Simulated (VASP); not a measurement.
# AgH12O6F in VASP: a series of runs

The runs below take AgH12O6F through single point, molecular dynamics, with PBE+D3(BJ).

Program: VASP 6.6.1. These are calculated values, not measurements. Logs are shortened: lines on timing, memory, paths and dates and some standing lists are left out, and cuts for length are marked.

## Step 1: The cell of the first run

The cell holds a disordered packing, 20 atoms: a = 6.073 Å, b = 6.073 Å, c = 6.073 Å, α = 90.00°, β = 90.00°, γ = 90.00°.

## Step 2: Single point, PBE+D3(BJ)

File INCAR:

```
SYSTEM = AgH12O6F
  PREC = Accurate
  ENCUT = 520
  EDIFF = 1E-6
  ISMEAR = -1
  SIGMA = 0.02
  LREAL = .FALSE.
  LASPH = .TRUE.
  NELM = 120
  ALGO = Normal
  ISIF = 2
  LWAVE = .FALSE.
  LCHARG = .FALSE.
  GGA = PE
  IVDW = 12
  NBANDS = 49
  GGA_COMPAT = .FALSE.
```

File KPOINTS:

```
regular mesh
0
G
  1 1 1
  0 0 0
```

File POSCAR:

```
AgH12O6F
1.0
    6.0731780000      0.0000000000      0.0000000000
    0.0000000000      6.0731780000      0.0000000000
    0.0000000000      0.0000000000      6.0731780000
O H Ag F
6 12 1 1
Direct
    0.7802340060      0.7453758148      0.8698740593
    0.2197860823      0.9379273916      0.8863563689
    0.7120160153      0.5667378760      0.4958524186
   -0.0472899032      0.8636829021      0.2866044763
    0.3635328983      0.2953807710      0.2092973399
    0.9428836105      0.3398714808      0.9281960779
    0.9394422492      0.7823745657      0.8687049844
    0.7476316354      0.7140742458      0.7122630030
    0.1908720607      1.0260361215      0.7486854494
    0.3694112045      0.8847756479      0.8632053926
    0.8029898020      0.6481779391      0.3892854779
    0.5747073443      0.5408206379      0.4157131571
    0.0564449124      0.8630736659      0.1580391683
    0.0259172381      0.9711225326      0.3781710334
    0.2635852267      0.2539197764      0.3289216947
    0.2706984712      0.2993161076      0.0759075397
    0.8543797004      0.4801934012      0.9014061501
    0.9718305638      0.2934213356      0.7748661409
    0.6723827294      0.0916488863      0.0934271974
    0.1138448437      0.1469741213      0.5340367103
```

Potentials or basis: VASP PAW PBE potentials, release 64 (O, H, Ag, F).

The run is started by

```sh
> cat potpaw_PBE.64/O/POTCAR potpaw_PBE.64/H/POTCAR potpaw_PBE.64/Ag/POTCAR potpaw_PBE.64/F/POTCAR > POTCAR
> mpirun -np 1 vasp_gam > vasp.out
```

OUTCAR:

```text
SYSTEM = AgH12O6F
   PREC = Accurate
   ENCUT = 520
   EDIFF = 1E-6
   ISMEAR = -1
   LREAL = .FALSE.
   LASPH = .TRUE.
   NELM = 120
   ISIF = 2
   GGA = PE
   IVDW = 12
 IVDW          = 12

 ion  position               nearest neighbor table
   1  0.780  0.745  0.870-   7 0.99   8 1.00  19 2.59
   2  0.220  0.938  0.886-  10 0.97   9 1.01
   3  0.712  0.567  0.496-  12 0.98  11 0.98
   4  0.953  0.864  0.287-  14 0.97  13 1.00  19 2.49
   5  0.364  0.295  0.209-  15 0.98  16 0.99  19 2.35
   6  0.943  0.340  0.928-  18 0.99  17 1.02  19 2.45
   7  0.939  0.782  0.869-   1 0.99
   8  0.748  0.714  0.712-   1 1.00
   9  0.191  0.026  0.749-   2 1.01
  10  0.369  0.885  0.863-   2 0.97
  11  0.803  0.648  0.389-   3 0.98
  12  0.575  0.541  0.416-   3 0.98
  13  0.056  0.863  0.158-   4 1.00
  14  0.026  0.971  0.378-   4 0.97
  15  0.264  0.254  0.329-   5 0.98
  16  0.271  0.299  0.076-   5 0.99
  17  0.854  0.480  0.901-   6 1.02
  18  0.972  0.293  0.775-   6 0.99
  19  0.672  0.092  0.093-   5 2.35   6 2.45   4 2.49   1 2.59
  20  0.114  0.147  0.534-

  LATTYP: Found a simple cubic cell.
 ALAT       =     6.0731780000

  Lattice vectors:

 A1 = (   6.0731780000,   0.0000000000,   0.0000000000)
 A2 = (   0.0000000000,   6.0731780000,   0.0000000000)
 A3 = (   0.0000000000,   0.0000000000,   6.0731780000)

Analysis of symmetry for initial positions (statically):
=====================================================================
 Subroutine PRICEL returns:
 Original cell was already a primitive cell.

 Routine SETGRP: Setting up the symmetry group for a
 simple cubic supercell.

 Subroutine GETGRP returns: Found  1 space group operations
 (whereof  1 operations were pure point group operations)
 out of a pool of 48 trial point group operations.

The static configuration has the point symmetry C_1 .

Analysis of symmetry for dynamics (positions and initial velocities):
=====================================================================
 Subroutine PRICEL returns:
 Original cell was already a primitive cell.

 Routine SETGRP: Setting up the symmetry group for a
 simple cubic supercell.

 Subroutine GETGRP returns: Found  1 space group operations
 (whereof  1 operations were pure point group operations)
 out of a pool of 48 trial point group operations.

The dynamic configuration has the point symmetry C_1 .

 Subroutine INISYM returns: Found  1 space group operations
 (whereof  1 operations are pure point group operations),
 and found     1 'primitive' translations

----------------------------------------------------------------------------------------

                                     Primitive cell

  volume of cell :     224.0000

  direct lattice vectors                    reciprocal lattice vectors
     6.073178000  0.000000000  0.000000000     0.164658437  0.000000000  0.000000000
     0.000000000  6.073178000  0.000000000     0.000000000  0.164658437  0.000000000
     0.000000000  0.000000000  6.073178000     0.000000000  0.000000000  0.164658437

  length of vectors
     6.073178000  6.073178000  6.073178000     0.164658437  0.164658437  0.164658437

  position of ions in fractional coordinates (direct lattice)
     0.780234006  0.745375815  0.869874059
     0.219786082  0.937927392  0.886356369
     0.712016015  0.566737876  0.495852419
     0.952710097  0.863682902  0.286604476
     0.363532898  0.295380771  0.209297340
     0.942883610  0.339871481  0.928196078
[... 12 lines left out ...]
     0.672382729  0.091648886  0.093427197
     0.113844844  0.146974121  0.534036710

  ion indices of the primitive-cell ions
   primitive index   ion index
                 1           1
                 2           2
                 3           3
                 4           4
                 5           5
                 6           6
[... 12 lines left out ...]
                19          19
                20          20

----------------------------------------------------------------------------------------

 KPOINTS: regular mesh

[... 46 lines left out ...]
   TEBEG  =    0.0;   TEEND  =   0.0 temperature during run
   PSTRESS=    0.0 pullay stress
   NELECT =      66.0000    total number of electrons
   NUPDOWN=      -1.0000    fix difference up-down
   EMIN   =  10.00;   EMAX   =-10.00  energy-range for DOS
   EFERMI =   0.00;   METHOD = LEGACY
   ISMEAR =    -1;   SIGMA  =   0.02  broadening in eV -4-tet -1-fermi 0-gaus
   EFERMI_NEDOS =   21; number of points for ismear=-14 and -15
   IALGO  =     38    algorithm
   IMIX   =      4    mixing-type and parameters
     AMIX     =   0.40;   BMIX     =  1.00
     AMIX_MAG =   1.60;   BMIX_MAG =  1.00
  volume/ion in A,a.u.               =      11.20        75.58
  Fermi-wavevector in a.u.,A,eV,Ry     =   1.089365  2.058602 16.146256  1.186716
  Thomas-Fermi vector in A             =   2.225567
   LORBIT       =      0    0 simple, 1 ext, 2 COOP (PROOUT), +10 PAW based schemes
   GGA     = PE    functional components
   LHFCALC =     F    Hartree Fock is set to
   AEXX    =    0.0000 exact exchange contribution
   IVDW    =    12    specifies the selected vdW correction
   LEPSILON=     F    determine dielectric tensor
   LRPA    =     F    only Hartree local field effects (RPA)
 non-spin polarized calculation
  energy-cutoff  :      520.00
  volume of cell :      224.00
 maximum number of plane-waves:      3016
 NGX is ok and might be reduce to    48
   NGX = 23   NGY = 23   NGZ = 23

 number of electron      66.0000003 magnetization

 Free energy of the ion-electron system (eV)
  ---------------------------------------------------
  ext. energy  EPLUGINS =         0.00000000
  ---------------------------------------------------
  free energy    TOTEN  =       -94.00874042 eV

  energy without entropy =      -94.00874042  energy(sigma->0) =      -94.00874042

 E-fermi :  -1.9282     XC(G=0):  -7.0205

 val. band max:       -2.4079424282   @ k =   0.0000   0.0000   0.0000
 cond. band min:       0.6796287434   @ k =   0.0000   0.0000   0.0000
 fundamental gap:      3.0875711716
 Fermi energy:        -1.9281853118

 k-point     1 :       0.0000    0.0000    0.0000
  band No.  band energies     occupation
      1     -23.0358      2.00000
      2     -22.0959      2.00000
      3     -21.6662      2.00000
      4     -21.5592      2.00000
      5     -21.4970      2.00000
      6     -21.3317      2.00000
[... 37 lines left out ...]
     44       7.8751      0.00000
     45       8.0193      0.00000
 [bands above 45 left out]

------------------------ aborting loop because EDIFF is reached ----------------------------------------

 Edisp (eV)   -0.92141

 E8    (eV) :    -0.2324

  FORCE on cell =-STRESS in cart. coord.  units (eV):
  Direction    XX          YY          ZZ          XY          YZ          ZX
  --------------------------------------------------------------------------------------
  -------------------------------------------------------------------------------------
  Total      -1.93545     1.50721     0.52593     1.53910     1.41813     1.44723
  in kB     -13.84347    10.78042     3.76173    11.00854    10.14325    10.35145
  external pressure =        0.23 kB  Pullay stress =        0.00 kB

 VOLUME and BASIS-vectors are now :
 -----------------------------------------------------------------------------
  energy-cutoff  :      520.00
  volume of cell :      224.00
      direct lattice vectors                 reciprocal lattice vectors
     6.073178000  0.000000000  0.000000000     0.164658437  0.000000000  0.000000000
     0.000000000  6.073178000  0.000000000     0.000000000  0.164658437  0.000000000
     0.000000000  0.000000000  6.073178000     0.000000000  0.000000000  0.164658437

 POSITION                                       TOTAL-FORCE (eV/Angst)
 -----------------------------------------------------------------------------------
      4.73850      4.52680      5.28290         0.375381      0.410067      0.234482
      1.33480      5.69620      5.38300         0.250379     -0.171767     -0.019206
      4.32420      3.44190      3.01140        -0.564018     -0.272714     -0.377304
      5.78598      5.24530      1.74060         0.075979     -0.960453     -2.436900
      2.20780      1.79390      1.27110         0.655803      0.402119     -1.091577
      5.72630      2.06410      5.63710        -0.547072      0.588244     -0.575756
[... 12 lines left out ...]
      4.08350      0.55660      0.56740         0.011288      0.149024      0.299765
      0.69140      0.89260      3.24330         0.243813      0.280970      0.326605
 -----------------------------------------------------------------------------------
    total drift:                                0.000371     -0.001132     -0.001018

  FREE ENERGIE OF THE ION-ELECTRON SYSTEM (eV)
  ---------------------------------------------------
  free  energy   TOTEN  =       -94.9301500454 eV

  energy  without entropy=      -94.9301500454  energy(sigma->0) =      -94.93015005
```

Wall time 29 s (1 thread of Intel Xeon 8481C, shared host); peak memory 0.32 GiB.

Results:

- Free energy: -94.9302 eV
- Pressure: 0.0 GPa
- Largest force: 2.620 eV/Å
- Dispersion energy per atom: -0.046 eV

Forces in eV/Å, atoms in the order of the input:
```
O    0.375  0.410  0.234
O    0.250 -0.172 -0.019
O   -0.564 -0.273 -0.377
O    0.076 -0.960 -2.437
O    0.656  0.402 -1.092
O   -0.547  0.588 -0.576
H   -0.275  0.142 -0.053
H   -0.402 -0.247 -0.279
H   -0.276  0.119 -0.294
H   -0.126 -0.248  0.154
H    0.424  0.264 -0.117
H    0.001 -0.212  0.166
H   -0.572 -0.232  0.499
H    0.475  1.360  1.724
H   -0.436 -0.495  0.799
H   -0.048  0.052  0.444
H    0.543 -0.655  0.591
H    0.191 -0.272  0.006
Ag   0.011  0.149  0.300
F    0.244  0.281  0.327
```

Levels at points of the mesh, in eV from the Fermi level:
```csv
k point,band 30,band 31,band 32,band 33,band 34,band 35,band 36,band 37
"(0.00, 0.00, 0.00)",-1.33,-0.93,-0.80,-0.48,2.61,6.17,6.36,6.71
```

Caveat: the k points lie up to 1.03 Å⁻¹ apart, too coarse for converged energies, forces and pressures.

## Step 3: Molecular dynamics, PBE+D3(BJ)

File INCAR:

```
SYSTEM = AgH12O6F
PREC = Normal
ENCUT = 440
EDIFF = 1E-5
ISMEAR = -1
SIGMA = 0.02
LREAL = .FALSE.
LASPH = .TRUE.
NELM = 120
ALGO = Normal
ISIF = 2
LWAVE = .FALSE.
LCHARG = .FALSE.
GGA = PE
IVDW = 12
NBANDS = 49
IBRION = 0
NSW = 40
POTIM = 0.5
TEBEG = 350.0
TEEND = 350.0
ISYM = 0
NELMIN = 4
RANDOM_SEED = 44113 0 0
MDALGO = 3
LANGEVIN_GAMMA = 20 20 20 20
GGA_COMPAT = .FALSE.
MAXMIX = 40
```

KPOINTS is that of step 2.

File POSCAR:

```
AgH12O6F
1.0
    6.0731780000      0.0000000000      0.0000000000
    0.0000000000      6.0731780000      0.0000000000
    0.0000000000      0.0000000000      6.0731780000
O H Ag F
6 12 1 1
Direct
    0.7718964700      0.7663067400      0.8643331500
    0.2070412500      0.9030876800      0.8331079600
    0.7044489700      0.5581368000      0.4867342900
   -0.0332947200      0.8772759700      0.2781165800
    0.4060829200      0.3075804100      0.2286599700
    0.9662117100      0.3441164600      0.9221886200
    0.9249795300      0.8137624100      0.8306683800
    0.7139180700      0.7063638000      0.7228684600
    0.1972338300      1.0222067500      0.7176728500
    0.2986852700      0.7919710800      0.7638356500
    0.7998962200      0.6492006000      0.3911114100
    0.5946370700      0.4902795800      0.3883765400
    0.0700617300      0.8642993400      0.1552935700
    0.0359182900      0.9928186100      0.3768657000
    0.3001272900      0.2483403300      0.3509554600
    0.3071387100      0.3448204200      0.1062771500
    0.8894562000      0.4912994700      0.9261093500
    0.9833476300      0.3232445400      0.7591916800
    0.6655137100      0.0761048400      0.0866577700
    0.1456256400      0.1744551500      0.5192303800
```

Potentials or basis: VASP PAW PBE potentials, release 64 (O, H, Ag, F).

The run is started by

```sh
> cat potpaw_PBE.64/O/POTCAR potpaw_PBE.64/H/POTCAR potpaw_PBE.64/Ag/POTCAR potpaw_PBE.64/F/POTCAR > POTCAR
> mpirun -np 1 vasp_gam > vasp.out
```

It took 3.8 min on 1 thread of Intel Xeon 8481C, shared host; peak memory 0.22 GiB.

Results (log left out):

| Quantity | Value |
| --- | --- |
| Dispersion energy per atom | -0.045 eV |

Step by step:
| step | potential energy change (eV) | largest force (eV/Å) | pressure (GPa) | volume (Å³) | temperature (K) |
| --- | --- | --- | --- | --- | --- |
| 1 | 0.0000 | 1.1990 | -2.53 | 224.00 | 350 |
| 2 | 0.0357 | 1.6053 | -1.87 | 224.00 | 328 |
| 3 | 0.1199 | 2.8015 | -1.26 | 224.00 | 277 |
| 4 | 0.2102 | 3.5726 | -0.85 | 224.00 | 235 |
| 5 | 0.2690 | 3.7534 | -0.58 | 224.00 | 210 |
| 6 | 0.2755 | 3.5184 | -0.58 | 224.00 | 206 |
| 7 | 0.2412 | 2.8721 | -0.88 | 224.00 | 228 |
| 8 | 0.1943 | 2.0435 | -1.27 | 224.00 | 260 |
| 9 | 0.1668 | 1.4819 | -1.77 | 224.00 | 275 |
| 10 | 0.1823 | 1.3101 | -2.26 | 224.00 | 263 |
| 11 | 0.2248 | 1.9064 | -2.61 | 224.00 | 240 |
| 12 | 0.2807 | 2.4122 | -2.89 | 224.00 | 210 |
| 13 | 0.3395 | 2.6896 | -3.15 | 224.00 | 187 |
| 14 | 0.3835 | 2.6614 | -3.27 | 224.00 | 180 |
| 15 | 0.3995 | 2.4564 | -3.40 | 224.00 | 187 |
| 16 | 0.4013 | 2.7896 | -3.40 | 224.00 | 203 |
| 17 | 0.3927 | 2.8875 | -3.36 | 224.00 | 221 |
| 18 | 0.3578 | 2.6588 | -3.14 | 224.00 | 244 |
| 19 | 0.3207 | 2.2811 | -2.83 | 224.00 | 266 |
| 20 | 0.3062 | 1.9155 | -2.42 | 224.00 | 264 |
| 21 | 0.3081 | 1.6008 | -2.09 | 224.00 | 240 |
| 22 | 0.3197 | 1.9973 | -1.73 | 224.00 | 229 |
| 23 | 0.3293 | 2.3057 | -1.51 | 224.00 | 232 |
| 24 | 0.3380 | 2.4659 | -1.37 | 224.00 | 224 |
| 25 | 0.3531 | 2.4439 | -1.31 | 224.00 | 219 |
| 26 | 0.3513 | 2.1653 | -1.33 | 224.00 | 224 |
| 27 | 0.3415 | 2.3944 | -1.45 | 224.00 | 223 |
| 28 | 0.3344 | 2.4501 | -1.67 | 224.00 | 229 |
| 29 | 0.3361 | 2.3032 | -1.97 | 224.00 | 223 |
| 30 | 0.3366 | 2.0381 | -2.28 | 224.00 | 216 |
| 31 | 0.3359 | 2.0080 | -2.49 | 224.00 | 215 |
| 32 | 0.3280 | 2.1586 | -2.69 | 224.00 | 223 |
| 33 | 0.3168 | 2.1955 | -2.84 | 224.00 | 238 |
| 34 | 0.2993 | 2.0562 | -2.92 | 224.00 | 254 |
| 35 | 0.2863 | 1.8385 | -2.92 | 224.00 | 270 |
| 36 | 0.2768 | 1.6110 | -2.80 | 224.00 | 274 |
| 37 | 0.2683 | 1.5839 | -2.60 | 224.00 | 271 |
| 38 | 0.2501 | 1.5609 | -2.31 | 224.00 | 274 |
| 39 | 0.2323 | 1.5899 | -1.91 | 224.00 | 279 |
| 40 | 0.2168 | 1.5050 | -1.57 | 224.00 | 285 |

Caveat: the k points lie up to 1.03 Å⁻¹ apart, too coarse for converged energies, forces and pressures; the cutoff is under 1.25 times the usual one of these potentials, so pressure, stress and relaxed cells hold a basis-set (Pulay) error.

## Step 4: Single point, PBE+D3(BJ)

File INCAR:

```
PREC     = Accurate       # precision mode
ENCUT    = 520            # plane-wave cutoff, eV
EDIFF    = 1E-6           # SCF threshold, eV
ISMEAR   = -1             # smearing method
SIGMA    = 0.02           # smearing width, eV
LREAL    = F              # projectors in reciprocal space
LASPH    = T              # aspherical terms in the spheres
NELM     = 120            # most SCF steps
ALGO     = Normal         # electronic algorithm
ISIF     = 2              # what is computed and relaxed
LWAVE    = F              # write WAVECAR
LCHARG   = T              # write CHGCAR
GGA      = PE             # functional
IVDW     = 12             # dispersion correction
LELF     = T              # ELF
LVHAR    = T            
NBANDS   = 49             # bands
GGA_COMPAT= F
```

File KPOINTS:

```
Automatic mesh
0
Gamma
  1 1 1
```

File POSCAR:

```
AgH12O6F
1.0
    6.0731780000      0.0000000000      0.0000000000
    0.0000000000      6.0731780000      0.0000000000
    0.0000000000      0.0000000000      6.0731780000
O H Ag F
6 12 1 1
Direct
    0.7833295846      0.7457709950      0.7944934267
    0.2676358243      0.8724097993      0.9327406508
    0.6842710686      0.5166487793      0.4190886551
   -0.0432228398      0.9030198028      0.2691506819
    0.3457662529      0.2923839874      0.2619880399
    0.9733783531      0.3597128225      0.9400844171
    0.9467860155      0.7593882478      0.7875283748
    0.7452440880      0.6657799261      0.6394016444
    0.2717687511      0.9726209243      0.7940159172
    0.4071838500      0.7798882233      0.9195844416
    0.7559139548      0.6233803784      0.3242453951
    0.5502555664      0.4442155326      0.3338120503
    0.0843874492      0.8883487360      0.1767937643
    0.0010208823      0.9822369771      0.3987368722
    0.2598804119      0.2157190189      0.3824356869
    0.2341278322      0.3411228849      0.1485548423
    0.9090627675      0.5018789174      0.9012085600
    1.0221337165      0.2830149223      0.8081436111
    0.6592429861      0.0863468846      0.1125769737
    0.1668483947      0.1404371813      0.5953884441
```

The run is started by

```sh
> cat potpaw_PBE.64/O/POTCAR potpaw_PBE.64/H/POTCAR potpaw_PBE.64/Ag/POTCAR potpaw_PBE.64/F/POTCAR > POTCAR
> mpirun -np 1 vasp_gam > vasp.out
```

Wall time 28 s (1 thread of Intel Xeon 8481C, shared host); peak memory 0.32 GiB.

Results (log left out):

```
Free energy                : -94.7736 eV
Pressure                   : -2.8 GPa
Largest force              : 2.415 eV/Å
Dispersion energy per atom : -0.046 eV
```

Forces in eV/Å, atoms in the order of the input:
```
O    0.499 -1.096 -2.093
O    1.909 -0.262 -1.180
O   -1.049 -0.612 -0.479
O   -1.624 -0.626 -0.277
O   -0.188  0.380 -1.707
O    0.127 -0.526  1.373
H   -0.800  0.462  0.020
H    0.016  0.749  1.938
H   -0.441 -0.490  0.900
H   -1.570  0.897  0.048
H    0.210  0.100 -0.449
H    1.044  0.888  1.229
H    0.892  0.002 -0.925
H    0.598  0.744  1.200
H    0.108  0.133  0.761
H    0.526 -0.399  0.552
H   -0.388  0.041 -0.258
H    0.304 -0.140 -0.860
Ag   0.023  0.288  0.033
F   -0.197 -0.531  0.176
```

Stress tensor (GPa, compression positive):
```
-4.55  0.50 -1.47
 0.50 -1.28 -0.68
-1.47 -0.68 -2.69
```

Levels at points of the mesh, in eV from the Fermi level:
| k point | band 31 | band 32 | band 33 | band 34 | band 35 | band 36 |
| --- | --- | --- | --- | --- | --- | --- |
| (0.00, 0.00, 0.00) | -0.82 | -0.72 | -0.51 | 2.75 | 6.30 | 6.70 |

Caveat: the k points lie up to 1.03 Å⁻¹ apart, too coarse for converged energies, forces and pressures.

## Step 5: Overview

```csv
task,cell,cutoff (eV),pressure (GPa),largest force (eV/Å)
single point,"as given, atomic positions A",520,0.0,2.62
molecular dynamics,"as given, atomic positions B",440,-,-
single point,"as given, atomic positions C",520,-2.8,2.41
```

Alike in all rows: level PBE+D3(BJ); potentials or basis VASP PAW PBE potentials, release 64 (O, H, Ag, F); no spin polarisation; k mesh 1 × 1 × 1; smearing fermi-dirac 0.02 eV.

Caveats: all runs use coarse meshes; the cutoff is under 1.25 times the usual one of these potentials, so pressure, stress and relaxed cells hold a basis-set (Pulay) error (at least some runs).

Absolute energies hang on the potentials; compare differences alone.
